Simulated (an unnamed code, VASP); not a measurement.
# Cross-check of InSe between VASP and the unnamed code, part 2 of 2

Wanted: the spread between two codes on one cell, functional and k mesh. The cell is taken from a series of runs on this material, whose earlier steps may have relaxed, scaled, displaced or heated it; both programs get it as it stands.

VASP 6.6.1 and the unnamed code.

So far: The starting structure; VASP: zone-centre phonons, PBEsol, pair 1.

## 3. The unnamed code: zone-centre phonons, PBEsol, pair 1

Level of this step: the unnamed code beside VASP: Kohn-Sham DFT, plane waves, PBEsol (unnamed code).

The unnamed code runs on its PAW soft_1 files.

The same cell, functional and mesh now go to the unnamed code, which takes its cutoff from its data sets.

The input, input.yaml:

```yaml
crystal:
  lattice:
    - [3.8762034814, 0.0, 0.0]
    - [-1.9381017407, 3.3568906851, 0.0]
    - [0.0, 0.0, 34.09996]
  atoms:
    - { symbol: In, position: [0.3333333333, 0.6666666667, 0.3631382323] }
    - { symbol: In, position: [0.3333333333, 0.6666666667, 0.2820238148] }
    - { symbol: Se, position: [0.6666666667, 0.3333333333, 0.4027134098] }
    - { symbol: Se, position: [0.6666666667, 0.3333333333, 0.2424486373] }
  periodic: [true, true, false]
kpoints:
  mp_grid: { grid: [9, 9, 1] }
hamiltonian:
  xc: pbesol
  pseudopotentials: { kind: paw, paw: { folder: soft_1 }, xc_functional: pbe }
scf:
  occupations: { method: fixed }
output:
  eigenvalues: true
phonons:
  method: dfpt
```

The run is started by

```sh
dft run input.yaml --threads 4 --pin off --max-ram 16384MiB --backend cpu --events-out ev --progress --plain --runs-dir out
```

Numbers of over 12 decimals in the logs are rounded to 6 here.

Output:

```text
Warning: crystal.symmetry: narrowed to the stabiliser of the run's FFT grids — unitary ops 12 → 6. A phonons.method: dfpt run fills in the rows of the dynamical matrix that it does not solve by its symmetry operations, which is exact only for operations that map its FFT grids onto themselves: filled in by any other, the frequencies could depend on the order in which like atoms are typed, or, by more than the grids' own error, on where the crystal sits among the grids' points. Excluded: 6 operations. The run can therefore solve more perturbations, solve them on more k-points, or both, and cost more. [rest of the remark cut]
Engine: dft, aarch64-unknown-linux-gnu
Pseudopotentials: kind: paw
Pseudopotential: In, paw, valence charge 13, recommended cutoff 420 eV (normal), soft_1/In.paw
Pseudopotential: Se, paw, valence charge 16, recommended cutoff 420 eV (normal), soft_1/Se.paw
Functional definition: PBEsol
  exchange = pbesol_x
  correlation = pbesol_c
Crystal: 4 atoms, lattice volume = 443.708 Å³
Basis set: ecut = 420 eV, 8729 PW (Γ), exchange–correlation on 54×54×480 points (8 copies of the dense FFT grid, shifted against one another)
Bands: 35, of which v1, the nominal top of the filled ones, is band 29 counted from 1 (28 counted from 0)
Symmetry: 12 space group operations
k-points: 25 of 81 (irreducible under 2 space group operations, time reversal used)
Non-local potential: In, projectors of the file, l = 0: 2, l = 1: 2, l = 2: 2, l = 3: 1
Non-local potential: Se, projectors of the file, l = 0: 2, l = 1: 2, l = 2: 3, l = 3: 1
PAW form: soft (Blöchl's): semilocal exchange-correlation on the pseudo side does not see the compensation charge
PAW frozen core: In, regenerated for the run's functional, and the local potential with it (the file was generated under x = pbe(κ = 0.804, μ = 0.219515), c = pbe(β = 0.066725))
PAW frozen core: Se, regenerated for the run's functional, and the local potential with it (the file was generated under x = pbe(κ = 0.804, μ = 0.219515), c = pbe(β = 0.066725))
PAW one-centre angular grid: In, 590 points (default); XC on 64 Gauss nodes
PAW one-centre angular grid: Se, 590 points (default); XC on 64 Gauss nodes
Initial density: superposition of atomic densities (neutral atoms: chi_scale 0, normalization atom)
Initial wavefunctions: pseudopotential atomic-orbital guess
Functional: x = pbesol(κ = 0.804, μ = 0.123457), c = pbesol(β = 0.046)
iter 1 solved again at ethr=2.98e-3 eV; its pass at ethr=3.10e-3 eV (dr2=1.73e0 eV) is discarded
SCF iter   1: F=—  HF=-21901.672409 eV  |F-HF|=—  |Δ(HF+E_count)|=         —  Δρ=1.48e-2  dr2=1.75e0  ethr=2.98e-3  ⟨swp⟩=1.0  Hψ=4695  notcnv=0  defer=78
preconditioner: auto → Resta (q_TF=auto, 1.944 Å⁻¹)  ε∞=1.6  [insulator: Δε(μ)=2.196 eV  Ē_g=13.722 eV  n_scr=50 (ndim 8)  ℏωp=10.9 eV  f_vac=0.729  ε∞_Penn≈1.6  vacuum switching on, ρ_ref=1.4e-2 e/Å³]
SCF iter   2: F=—  HF=-21901.309867 eV  |F-HF|=—  |Δ(HF+E_count)|=   3.63e-1  Δρ=7.74e-3  dr2=6.87e-1  ethr=2.98e-3  ⟨swp⟩=4.8  Hψ=1733  notcnv=0  defer=100
SCF iter   3: F=—  HF=-21901.225014 eV  |F-HF|=—  |Δ(HF+E_count)|=   8.49e-2  Δρ=4.46e-3  dr2=1.82e-1  ethr=1.18e-3  ⟨swp⟩=4.4  Hψ=1773  notcnv=0  defer=100
SCF iter   4: F=—  HF=-21901.202068 eV  |F-HF|=—  |Δ(HF+E_count)|=   2.29e-2  Δρ=2.01e-3  dr2=2.58e-2  ethr=3.13e-4  ⟨swp⟩=3.0  Hψ=1189  notcnv=0  defer=100
SCF iter   5: F=—  HF=-21901.197756 eV  |F-HF|=—  |Δ(HF+E_count)|=   4.31e-3  Δρ=4.94e-4  dr2=1.47e-3  ethr=4.45e-5  ⟨swp⟩=3.2  Hψ=1373  notcnv=0  defer=100
SCF iter   6: F=—  HF=-21901.197869 eV  |F-HF|=—  |Δ(HF+E_count)|=   1.13e-4  Δρ=1.20e-4  dr2=4.00e-5  ethr=2.53e-6  ⟨swp⟩=3.5  Hψ=1874  notcnv=0  defer=100
SCF iter   7: F=—  HF=-21901.197876 eV  |F-HF|=—  |Δ(HF+E_count)|=   7.51e-6  Δρ=3.47e-5  dr2=2.85e-6  ethr=6.90e-8  ⟨swp⟩=2.8  Hψ=1757  notcnv=0  defer=100
SCF iter   8: F=—  HF=-21901.197917 eV  |F-HF|=—  |Δ(HF+E_count)|=   4.09e-5  Δρ=7.72e-6  dr2=4.89e-7  ethr=4.91e-9  ⟨swp⟩=2.7  Hψ=1693  notcnv=0  defer=100
SCF iter   9: F=—  HF=-21901.197917 eV  |F-HF|=—  |Δ(HF+E_count)|=   2.48e-7  Δρ=3.81e-6  dr2=7.07e-8  ethr=8.43e-10  ⟨swp⟩=3.0  Hψ=1749  notcnv=0  defer=100
SCF iter  10: F=—  HF=-21901.197917 eV  |F-HF|=—  |Δ(HF+E_count)|=   1.30e-8  Δρ=1.85e-6  dr2=1.64e-8  ethr=1.22e-10  ⟨swp⟩=3.0  Hψ=2021  notcnv=0  defer=100
SCF iter  11: F=—  HF=-21901.197917 eV  |F-HF|=—  |Δ(HF+E_count)|=   6.39e-9  Δρ=4.01e-7  dr2=6.68e-10  ethr=2.82e-11  ⟨swp⟩=2.1  Hψ=1609  notcnv=0  defer=100
SCF iter  12: F=—  HF=-21901.197917 eV  |F-HF|=—  |Δ(HF+E_count)|=  2.95e-10  Δρ=9.01e-8  dr2=1.32e-10  ethr=1.00e-12  ⟨swp⟩=25.5  Hψ=8517  notcnv=0
SCF iter  13: F=-21901.197917 eV  HF=-21901.197917 eV  |F-HF|=7.64e-11  |Δ(HF+E_count)|=  8.00e-11  Δρ=2.67e-8  dr2=6.79e-12  ethr=1.00e-12  ⟨swp⟩=7.8  Hψ=4312  notcnv=0
SCF 1 converged in 13 iterations: F = -21901.197917 eV  dr2 = 6.79e-12
  greatest PAW one-centre occupation: 1.000 electrons in one spin orbital (limit 2), on the Se atom at site 3 (counted from 0), in its partial waves of l = 2
DFPT response loops at Γ: preconditioner auto → none (the input reference at scf.mixing.eps_inf says where Resta's filter doesn't serve); β = 0.50; Broyden in place of MSR1
SCF converged after 13 iterations
Free energy (F): -21901.197917 eV
Harris-Foulkes:  -21901.197917 eV  (|F-HF|=7.64e-11)
Internal energy: -21901.197917 eV  (E = F + TS)
E sigma→0 (E₀):  -21901.197917 eV
Fermi energy:    -6.097460 eV
--- Per-component energies (eV) ---
  E_band       = -1635.489500
  E_kinetic    = 660.664890
  E_local      = -146201.271238  (includes V_loc(G=0)·N_el)
  E_nonlocal   = -48.365535
  E_hartree    = 72623.618957
  E_xc         = -452.486623
  E_vxc        = -359.827856  (∫ρ·V_xc dr)
  E_paw        = -12449.121444  (= ΣΔE_a)
  E_vpaw       = -933.927675  (= ΣTr[D̂ρ^β])
  E_aug_tail   = -0.000451  (compensation charges beyond the density's cutoff)
  E_ewald      = 63963.274818
  E_core_change = 2.488711  (= ΣΔE_core)
  E_smearing   = -0.000000  (= −TS)
  E_closure    = -0.000000  (closes the sum)
  Σ components = -21901.197917   (vs F -21901.197917, Δ=0.00e0)
--- Band table (eV; the first three rows and the last of 25) ---
  k-point 0: bands = [... 25 lower, -6.1675, -6.1675, -6.0975, -6.0975, -4.0207, -2.7473, -0.4712, -0.4712, ... 2 higher]
  k-point 1: bands = [... 25 lower, -6.8382, -6.3380, -6.2495, -6.2311, -3.4526, -2.0888, -1.2017 (-1.2017°), -0.3747, ... 2 higher]
  k-point 2: bands = [... 25 lower, -7.7482, -6.7219, -6.5952, -6.1905, -2.9475, -2.7191, -0.9510 (-0.9510°), -0.8490 (-0.8490°), ... 2 higher]
  k-point 24: bands = [... 25 lower, -8.2668, -7.9731, -7.6577, -6.4957, -3.0029, -2.7404, -1.9447, -0.6375, ... 2 higher]
  ° read free of the cell's end (the report's vacuum.weakly_bound_levels)
--- Phonons (Γ-DFPT): 8 representative perturbations + reference, on 25 of 81 k-points (Σ response iterations 31) ---
  ASR residual: 4.787e-5 → 0.000e0 eV/Å²; symmetrization residual: 2.586e-5 eV/Å²
  The last average, over the group as it would stand without the narrowing to the FFT grids, took up to 1.452e-5 eV/Å² of the zone centre's force constants
  ASR residual per site (eV/Å²): 2.14e-5 1.25e-5 1.08e-5 4.79e-5
  Γ frequencies (cm⁻¹): 0.00 0.00 0.00 36.13 36.13 108.45 175.35 175.35 179.03 179.03 212.10 238.03
  non-analytic LO–TO correction: not included (Born effective charges unavailable; polar crystals: no LO–TO splitting at Γ)
```

Elapsed: 2 min, on 4 threads of Arm Neoverse V1, shared host; peak memory 1.8 GiB.

The column dr2 measures how far the density is from self-consistency, as an energy; F and HF (Harris–Foulkes) agree once it is small.

## 4. Side by side

Known differences besides the potentials themselves: fixed occupations in the unnamed code, narrow Gaussian smearing in VASP; the unnamed code cuts the interaction across the vacuum, VASP repeats the sheet without a dipole correction; the data sets hold 58 valence electrons in the unnamed code (on its PAW soft_1 files) and 38 in VASP; the cutoff is 420 eV in the unnamed code and 500 eV in VASP; the unnamed code makes its cores anew for this functional, VASP keeps those of its PBE data sets. Total energies have different zeros and are not compared.

The two programs side by side:

```csv
quantity,unnamed code,VASP,difference
optical mode 1 to 2 (cm⁻¹),36.1,36.9,-0.8
optical mode 3 (cm⁻¹),108.5,108.7,-0.25 %
optical mode 4 to 5 (cm⁻¹),175.3,175.7,-0.21 %
optical mode 6 to 7 (cm⁻¹),179.0,179.4,-0.23 %
optical mode 8 (cm⁻¹),212.1,212.4,-0.16 %
optical mode 9 (cm⁻¹),238.0,238.7,-0.29 %
```

Modes are paired by rising frequency, not by their patterns, so a pair may set unlike modes beside each other; they are those without the splitting of longitudinal modes. Where the cell holds vacuum, a pressure given here is an average over it and none of the material.

## 5. VASP: zone-centre phonons, PBEsol, pair 2

Second derivatives magnify differences that forces hide, and they need a tight electronic threshold.

The input, INCAR:

```
SYSTEM = InSe
PREC = Accurate
ENCUT = 500
EDIFF = 1E-08
NELM = 120
ISMEAR = 0
SIGMA = 0.01
LREAL = .FALSE.
ALGO = Normal
GGA = PS
NBANDS = 25
LORBIT = 11
LWAVE = .FALSE.
LCHARG = .FALSE.
ISIF = 2
IBRION = 8
LASPH = .TRUE.
GGA_COMPAT = .FALSE.
EFERMI = MIDGAP
NELMDL = -8
KPAR = 2
```

The input, POSCAR:

```
InSe
1.0
    3.9161643421      0.0000000000      0.0000000000
   -1.9580821711      3.3914978056      0.0000000000
    0.0000000000      0.0000000000     34.0999600000
In Se
2 2
Direct
    0.3333333333      0.6666666667      0.3631748373
    0.3333333333      0.6666666667      0.2819872098
    0.6666666666      0.3333333334      0.4021025816
    0.6666666666      0.3333333334      0.2430594655
```

The input, KPOINTS:

```
Automatic mesh
0
Gamma
9 9 1
0 0 0
```

PAW data sets: In_d and Se (PBE family, release 64).

The run is started by

```sh
mpirun -np 2 vasp_std
```

Output:

```text
[banner, memory and clock lines left out]
running    2 mpi-ranks, on    1 nodes
[...]
[... a notice as in an earlier step ...]

 LDA part: xc-table for (Slater+PW92), standard interpolation
 POSCAR, INCAR and KPOINTS ok, starting setup
[...]
entering main loop
       N       E                     dE             d eps       ncg     rms          rms(c)
DAV:   1     0.297727984320E+03    0.29773E+03   -0.14724E+04   680   0.114E+03
DAV:   2     0.193481531508E+02   -0.27838E+03   -0.27458E+03   705   0.284E+02
DAV:   3    -0.148394551923E+02   -0.34188E+02   -0.33609E+02   807   0.125E+02
DAV:   4    -0.159755220734E+02   -0.11361E+01   -0.11336E+01   727   0.276E+01
[...]
DAV:  29    -0.155323563279E+02   -0.45072E-07    0.79930E-10   487   0.182E-04    0.324E-05
DAV:  30    -0.155323563445E+02   -0.16588E-07    0.96520E-10   430   0.580E-05    0.158E-05
DAV:  31    -0.155323563513E+02   -0.67939E-08    0.10155E-09   403   0.366E-05
   1 F= -.15532356E+02 E0= -.15532356E+02  d E =0.000000E+00
[...]
RMM:  10    -0.800629379482E-01    0.13162E-06   -0.16567E-07  4081   0.129E-04    0.151E-05
RMM:  11    -0.800629510463E-01   -0.13098E-07    0.14579E-08  4419   0.611E-05    0.143E-05
RMM:  12    -0.800629595392E-01   -0.84930E-08   -0.16300E-09  4067   0.276E-05    0.547E-06
 first order change of Fermi-energy  -0.26189E-05
 force on displaced ion       3 direction 1 :  -5.487  -0.001  -0.000
 Linear response progress:
  Degree of freedom:   4/  4
       N       E                     dE             d eps       ncg     rms          rms(c)
RMM:   1    -0.114140615300E+00   -0.11414E+00    0.94835E-02  1160   0.160E+00
RMM:   2    -0.112510045622E+00    0.16306E-02   -0.18736E-03   911   0.515E-01    0.137E-01
RMM:   3    -0.112623768008E+00   -0.11372E-03   -0.12299E-03  1065   0.217E-01    0.532E-02
RMM:   4    -0.112573543807E+00    0.50224E-04   -0.18432E-04  1157   0.652E-02    0.245E-02
[...]
RMM:  17    -0.112533924245E+00    0.73483E-07   -0.25008E-07  1024   0.117E-04    0.126E-04
RMM:  18    -0.112533889025E+00    0.35220E-07   -0.93296E-08  1123   0.595E-05    0.108E-04
RMM:  19    -0.112533886290E+00    0.27349E-08   -0.12230E-08  1094   0.363E-05    0.293E-05
 first order change of Fermi-energy  -0.59782E+00
 force on displaced ion       3 direction 3 :  -0.000  -0.000  -7.460
 Linear response finished
```

Hardware: 2 MPI ranks of Intel Xeon Platinum 8488C (Sapphire Rapids), shared host.

From OUTCAR (step 5):

```text
  Total        1.3142141      1.3142141      0.0314163     -0.0000000      0.0000000      0.0000000
  in kB        4.6491159      4.6491159      0.1111371     -0.0000000      0.0000000      0.0000000
  external PRESSURE =       3.1364563 kB  Pullay stress =       0.0000000 kB

 POSITION                                       TOTAL-FORCE (eV/Angst)
 -----------------------------------------------------------------------------------
     -0.00000      2.26100     12.38425        -0.000000      0.000000     -0.019545
     -0.00000      2.26100      9.61575        -0.000000     -0.000000      0.019545
      1.95808      1.13050     13.71168         0.000000      0.000000      0.019961
      1.95808      1.13050      8.28832         0.000000      0.000000     -0.019961
 -----------------------------------------------------------------------------------
    total drift:                                0.000000     -0.000000      0.000193

[... 1 part as in an earlier step ...]

[... 1 further part left out ...]
```

## 6. The unnamed code: zone-centre phonons, PBEsol, pair 2

The same cell, functional and mesh now go to the unnamed code, which takes its cutoff from its data sets.

The cell is taken from a series of runs on this material, whose earlier steps may have relaxed, scaled, displaced or heated it; both programs get it as it stands.

input.yaml, the sections that differ from step 3:

```yaml
crystal:
  lattice:
    - [3.9161643421, 0.0, 0.0]
    - [-1.9580821711, 3.3914978056, 0.0]
    - [0.0, 0.0, 34.09996]
  atoms:
    - { symbol: In, position: [0.3333333333, 0.6666666667, 0.3631748373] }
    - { symbol: In, position: [0.3333333333, 0.6666666667, 0.2819872098] }
    - { symbol: Se, position: [0.6666666667, 0.3333333333, 0.4021025816] }
    - { symbol: Se, position: [0.6666666667, 0.3333333333, 0.2430594655] }
  periodic: [true, true, false]
# kpoints, hamiltonian, scf, output, phonons: as in step 3
```

The run is started by

```sh
dft run input.yaml --threads 4 --pin off --max-ram 16384MiB --backend cpu --events-out ev --progress --plain --runs-dir out
```

Output:

```text
[...]
Crystal: 4 atoms, lattice volume = 452.904 Å³
Basis set: ecut = 420 eV, 8969 PW (Γ), exchange–correlation on 54×54×480 points (8 copies of the dense FFT grid, shifted against one another)
Bands: 35, of which v1, the nominal top of the filled ones, is band 29 counted from 1 (28 counted from 0)
Symmetry: 12 space group operations
[...]
k-point 24: bands = [... 25 lower, -8.2945, -8.0015, -7.6227, -6.4808, -2.9925, -2.7657, -1.9296, -0.6347, ... 2 higher]
  ° read free of the cell's end (the report's vacuum.weakly_bound_levels)
[...]
ASR residual: 4.593e-5 → 0.000e0 eV/Å²; symmetrization residual: 3.664e-5 eV/Å²
[...]
ASR residual per site (eV/Å²): 1.67e-5 1.14e-5 2.72e-5 4.59e-5
[...]
[key lines of the parts left out:]
SCF converged after 13 iterations
Free energy (F): -21901.230826 eV
Fermi energy:    -6.121666 eV
```

Elapsed: 2 min, on 4 threads of Arm Neoverse V1, shared host; peak memory 1.8 GiB.

## 7. Differences

What differs besides the data sets and the points named for the pairs above, as far as they apply: the data sets hold 58 valence electrons in the unnamed code (on its PAW soft_1 files) and 38 in VASP. Total energies have different zeros and are not compared.

The two programs side by side:

```csv
quantity,unnamed code,VASP,difference
optical mode 1 to 2 (cm⁻¹),36.2,37.4,-1.2
optical mode 3 (cm⁻¹),107.6,108.3,-0.60 %
optical mode 4 to 5 (cm⁻¹),173.6,174.0,-0.25 %
optical mode 6 to 7 (cm⁻¹),177.4,177.9,-0.27 %
optical mode 8 (cm⁻¹),207.8,208.3,-0.25 %
optical mode 9 (cm⁻¹),234.1,235.0,-0.37 %
```

Modes are paired by rising frequency, not by their patterns, so a pair may set unlike modes beside each other; they are those without the splitting of longitudinal modes. Where the cell holds vacuum, a pressure given here is an average over it and none of the material.

## 8. Summary of results

- r.m.s. difference of the optical zone-centre modes, each program's sorted by frequency (zone-centre phonons, PBEsol, pair 1): 0.54 cm⁻¹
- r.m.s. difference of the optical zone-centre modes, each program's sorted by frequency (zone-centre phonons, PBEsol, pair 2): 0.75 cm⁻¹
- difference in optical mode 3 (zone-centre phonons, PBEsol, pair 2): -0.6 %

**Reading.** The r.m.s. difference of the optical zone-centre modes, each program's sorted by frequency is 0.54 cm⁻¹ (zone-centre phonons, PBEsol, pair 1). The data sets hold unlike numbers of valence electrons (58 in the unnamed code and 38 in VASP), so part of the differences may come from the potentials. Among the rows given in per cent, the largest difference of the zone-centre phonons, PBEsol, pair 2 pair is in optical mode 3, -0.6 %. How closely two codes agree says nothing of how well the functional describes the real material.

[Lines on the potential files, build, host, timing and source positions are cut from VASP's logs without a mark.]

[Logs are printed without paths, hosts, clocks, repeated set-up lines and the standing remarks that a program may print on its own settings, such as how far it seeks lower states.]

[Hosts, paths, dates, database ids (printed as entryN), source tags and the programs' standing remarks are cut or masked in the printed files.]

[VASP runs that did not converge can be left out without a line of their own.]
